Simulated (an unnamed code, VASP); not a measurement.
# TiO2: VASP beside the unnamed code, part 2 of 2

Aim: how closely do two programs agree when they are given the same cell, functional and k mesh? The cell is taken from a series of runs on this material, whose earlier steps may have relaxed, scaled, displaced or heated it; both programs get it as it stands.

VASP 6.6.1 and the unnamed code.

So far. Step 2 (VASP: single point, LDA, pair 1): The run ends at a pressure of 0.42 GPa, with forces up to 0.44 eV/Å.

## 6. VASP: single point, LDA, pair 2

Level of this step: LDA, no spin polarisation; plane waves and PAW (Ti_sv, O) (VASP).

The same cell, functional (in two slightly different forms), mesh and smearing now go to VASP, with its own data sets.

File INCAR:

```
SYSTEM = TiO2
PREC = Accurate
ENCUT = 520
EDIFF = 1E-06
NELM = 120
ISMEAR = 0
SIGMA = 0.02
LREAL = .FALSE.
ALGO = Normal
GGA = PW92
NBANDS = 18
LASPH = .TRUE.
LORBIT = 11
LWAVE = .FALSE.
LCHARG = .FALSE.
ISIF = 2
LDIPOL = .TRUE.
IDIPOL = 3
DIPOL = 0.5 0.5 0.348
LVHAR = .TRUE.
GGA_COMPAT = .FALSE.
EFERMI = MIDGAP
NELMDL = -8
KPAR = 2
```

File POSCAR:

```
TiO2
1.0
    2.8240035933      0.0000000000      0.0000000000
   -1.4120017967      2.4456588521      0.0000000000
    0.0000000000      0.0000000000     28.7000000000
Ti O
1 2
Direct
    0.3333333333      0.6666666667      0.3484320557
    0.6343976962      0.2444801882      0.3871158937
    0.6989356371      0.4221864785      0.3097482178
```

File KPOINTS:

```
Automatic mesh
0
Gamma
12 12 1
0 0 0
```

Potentials, in the order of the species: Ti_sv and O (LDA family, release 64).

Started as:

```sh
$ mpirun -np 2 vasp_std
```

Numbers of over 12 decimals in the logs are rounded to 6 here.

Output:

```text
[banner, memory and clock lines left out]
running    2 mpi-ranks, on    1 nodes
[...]
[... a notice as in an earlier step ...]

 LDA part: xc-table for (Slater(with rela. corr.)+PW92), standard interpolation
 POSCAR, INCAR and KPOINTS ok, starting setup
[...]
entering main loop
       N       E                     dE             d eps       ncg     rms          rms(c)
DAV:   1     0.229597692422E+03    0.22960E+03   -0.12003E+04  3264   0.108E+03
DAV:   2    -0.990311051651E-01   -0.22970E+03   -0.22202E+03  3636   0.302E+02
DAV:   3    -0.335239711779E+02   -0.33425E+02   -0.33278E+02  4102   0.118E+02
DAV:   4    -0.348435531689E+02   -0.13196E+01   -0.13175E+01  3714   0.222E+01
[...]
DAV:  26    -0.275494581686E+02   -0.20666E-05   -0.43671E-08  1968   0.134E-03    0.209E-04
DAV:  27    -0.275494592349E+02   -0.10663E-05   -0.21804E-08  1950   0.732E-04    0.173E-04
DAV:  28    -0.275494594853E+02   -0.25036E-06   -0.27715E-09  1770   0.412E-04
   1 F= -.27549459E+02 E0= -.27549459E+02  d E =0.000000E+00
```

From OUTCAR (step 6):

```text
  Total        1.6404429      1.8594990     -0.3336399     -0.0121943      0.0999148     -0.0088250
  in kB       13.2595466     15.0301572     -2.6967798     -0.0985653      0.8076020     -0.0713313
  external PRESSURE =       8.5309747 kB  Pullay stress =       0.0000000 kB

 POSITION                                       TOTAL-FORCE (eV/Angst)
 -----------------------------------------------------------------------------------
     -0.00000      1.63044     10.00000        -0.239564     -0.821474     -0.223672
      1.44633      0.59792     11.11023         0.115848      0.456225     -0.014631
      1.37767      1.03252      8.88977         0.123716      0.365249      0.238303
 -----------------------------------------------------------------------------------
    total drift:                               -0.000013      0.000042     -0.000099

  FREE ENERGIE OF THE ION-ELECTRON SYSTEM (eV)
  ---------------------------------------------------
  free  energy   TOTEN  =       -27.5494594853 eV

  energy  without entropy=      -27.5494594853  energy(sigma->0) =      -27.54945949

[... 2 parts as in an earlier step ...]

[... 1 further part left out ...]
[key lines of the parts left out:]
E-fermi :  -5.9509
```

The run ends at a pressure of 0.85 GPa, with forces up to 0.88 eV/Å.

## 7. Differences

Both answers:

| quantity | unnamed code | VASP | difference |
| --- | --- | --- | --- |
| gap on the k mesh (eV) | 1.952 | 1.933 | +0.019 |

Forces (eV/Å; atoms numbered as in POSCAR):

| atom | unnamed code x, y, z | VASP x, y, z |
| --- | --- | --- |
| Ti1 | -0.221, -0.766, -0.210 | -0.240, -0.821, -0.224 |
| O2 | 0.117, 0.363, -0.144 | 0.116, 0.456, -0.015 |
| O3 | 0.104, 0.403, 0.355 | 0.124, 0.365, 0.238 |

The forces differ by 70 meV/Å r.m.s., which is 19.2 % of the r.m.s. force of 0.367 eV/Å (both taken over all components). A gap on the mesh is an upper bound, since the band edges may lie between its points. Where the cell holds vacuum, a pressure given here is an average over it and none of the material.

## 8. VASP: single point, LDA, pair 3

With cell and atoms fixed, the geometry can't cause a difference; cores, projectors, grids and the points listed under the comparison can.

INCAR is that of step 6.

File POSCAR:

```
TiO2
1.0
    2.8240035933      0.0000000000      0.0000000000
   -1.4120017967      2.4456588521      0.0000000000
    0.0000000000      0.0000000000     28.7000000000
Ti O
1 2
Direct
    0.3333333333      0.6666666667      0.3484320557
    0.6197299824      0.2040923950      0.3871158937
    0.7136033510      0.4625742717      0.3097482178
```

KPOINTS is that of step 6.

Started as:

```sh
$ mpirun -np 2 vasp_std
```

Output:

```text
[... set-up lines as in an earlier step ...]
 entering main loop
       N       E                     dE             d eps       ncg     rms          rms(c)
DAV:   1     0.230911642640E+03    0.23091E+03   -0.12010E+04  3264   0.108E+03
DAV:   2     0.147364287484E+00   -0.23076E+03   -0.22280E+03  3652   0.302E+02
DAV:   3    -0.331037150311E+02   -0.33251E+02   -0.33105E+02  4074   0.118E+02
DAV:   4    -0.344671767633E+02   -0.13635E+01   -0.13609E+01  3722   0.225E+01
[...]
DAV:  27    -0.274695016273E+02   -0.26877E-05   -0.99204E-08  2230   0.281E-03    0.725E-04
DAV:  28    -0.274695028745E+02   -0.12472E-05   -0.22190E-08  2018   0.781E-04    0.400E-04
DAV:  29    -0.274695032561E+02   -0.38154E-06   -0.31768E-09  1770   0.415E-04
   1 F= -.27469503E+02 E0= -.27469503E+02  d E =0.000000E+00
```

Parts of OUTCAR (step 8):

```text
  Total        2.8714346      3.5060650      0.2461361     -0.0014377      1.7686702     -0.2460735
  in kB       23.2095380     28.3391964      1.9894954     -0.0116211     14.2959961     -1.9889892
  external PRESSURE =      17.8460766 kB  Pullay stress =       0.0000000 kB

 POSITION                                       TOTAL-FORCE (eV/Angst)
 -----------------------------------------------------------------------------------
     -0.00000      1.63044     10.00000        -0.587321     -2.060568     -0.827466
      1.46194      0.49914     11.11023         0.182948      1.827693      0.548538
      1.36206      1.13130      8.88977         0.404373      0.232876      0.278927
 -----------------------------------------------------------------------------------
    total drift:                                0.000037      0.000090     -0.000066

  FREE ENERGIE OF THE ION-ELECTRON SYSTEM (eV)
  ---------------------------------------------------
  free  energy   TOTEN  =       -27.4695032561 eV

  energy  without entropy=      -27.4695032561  energy(sigma->0) =      -27.46950326

[... 2 parts as in an earlier step ...]

[... 1 further part left out ...]
[key lines of the parts left out:]
E-fermi :  -5.7577
```

The run ends at a pressure of 1.78 GPa, with forces up to 2.3 eV/Å.

## 9. The unnamed code: single point, LDA, pair 3

The same cell, functional (in two slightly different forms), mesh and smearing now go to the unnamed code, which takes its cutoff from its data sets.

The cell is taken from a series of runs on this material, whose earlier steps may have relaxed, scaled, displaced or heated it; both programs get it as it stands.

File input.yaml:

```yaml
crystal:
  lattice:
    - [2.8240035933, 0.0, 0.0]
    - [-1.4120017967, 2.4456588521, 0.0]
    - [0.0, 0.0, 28.7]
  atoms:
    - { symbol: Ti, position: [0.3333333333, 0.6666666667, 0.3484320557] }
    - { symbol: O, position: [0.6197299824, 0.204092395, 0.3871158937] }
    - { symbol: O, position: [0.713603351, 0.4625742717, 0.3097482178] }
  periodic: [true, true, false]
kpoints:
  mp_grid: { grid: [12, 12, 1] }
hamiltonian:
  xc: lda
scf:
  occupations: { method: gaussian, width: 0.02 }
output:
  forces: true
  stress: true
  eigenvalues: true
  write_density: true
  write_potential: true
  elf: true
  volumetric_format: npy
```

Started as:

```sh
$ dft run input.yaml --threads 8 --pin off --max-ram 14336MiB --backend cpu --events-out ev --progress --plain --runs-dir out
```

Output:

```text
[...]
Crystal: 3 atoms, lattice volume = 198.218 Å³
Basis set: ecut = 420 eV, 3899 PW (Γ)
Bands: 16, of which v1, the nominal top of the filled ones, is band 12 counted from 1 (11 counted from 0)
Symmetry: 1 space group operations
[...]
k-points: 74 of 144 (time reversal used)
[...]
--- Band table (eV; the first three rows and the last of 74) ---
  k-point 0: bands = [... 8 lower, -11.7738, -10.3779, -10.2780, -9.0378, -5.2830, -4.8857, -4.7259, -2.9903]
  k-point 1: bands = [... 8 lower, -11.7259, -10.5685, -10.3356, -9.0740, -5.4144, -4.8548, -4.6347, -2.9333]
  k-point 2: bands = [... 8 lower, -11.6351, -11.0023, -10.4433, -9.1977, -5.7454, -4.7970, -4.4256, -2.8080]
  k-point 73: bands = [... 8 lower, -12.1456, -11.2209, -10.0731, -9.3315, -6.1162, -4.2365, -4.0495, -2.9564]
[key lines of the parts left out:]
SCF converged after 9 iterations
Free energy (F): -3563.306789 eV
Fermi energy:    -7.744122 eV
P = ½ c Tr σ = 6.7036 N/m
```

It took 4.8 s on 8 threads of Intel Xeon 6975P-C (Granite Rapids), shared host.

## 10. Side by side

Both answers:

| quantity | unnamed code | VASP | difference |
| --- | --- | --- | --- |
| gap on the k mesh (eV) | 2.468 | 2.452 | +0.017 |

Forces (eV/Å; atoms numbered as in POSCAR):

| atom | unnamed code x, y, z | VASP x, y, z |
| --- | --- | --- |
| Ti1 | -0.551, -1.946, -0.784 | -0.587, -2.061, -0.827 |
| O2 | 0.180, 1.666, 0.372 | 0.183, 1.828, 0.549 |
| O3 | 0.370, 0.280, 0.413 | 0.404, 0.233, 0.279 |

The forces differ by 103 meV/Å r.m.s., which is 10.1 % of the r.m.s. force of 1.014 eV/Å (both taken over all components). A gap on the mesh is an upper bound, since the band edges may lie between its points. Where the cell holds vacuum, a pressure given here is an average over it and none of the material.

## 11. Results

| Property | Result |
| --- | --- |
| r.m.s. force difference (single point, LDA, pair 1) | 54 meV/Å |
| r.m.s. force difference (single point, LDA, pair 2) | 19 % of the r.m.s. force |
| r.m.s. force difference (single point, LDA, pair 3) | 10 % of the r.m.s. force |

**Reading.** The r.m.s. force difference is 19 % of the r.m.s. force (single point, LDA, pair 2), beyond the 3 % picked in this series as the mark of a large difference. What causes the difference of the single point, LDA, pair 1 pair stays open here. What causes the difference of the single point, LDA, pair 2 pair stays open here. What causes the difference of the single point, LDA, pair 3 pair stays open here. 5 further pairs of this series are not shown here. How closely two codes agree says nothing of how well the functional describes the real material.

[Lines on the potential files, build, host, timing and source positions are cut from VASP's logs without a mark.]

[Logs are printed without paths, hosts, clocks, repeated set-up lines and the standing remarks that a program may print on its own settings, such as how far it seeks lower states.]

[Hosts, paths, dates, database ids (printed as entryN), source tags and the programs' standing remarks are cut or masked in the printed files.]

[VASP runs that did not converge can be left out without a line of their own.]
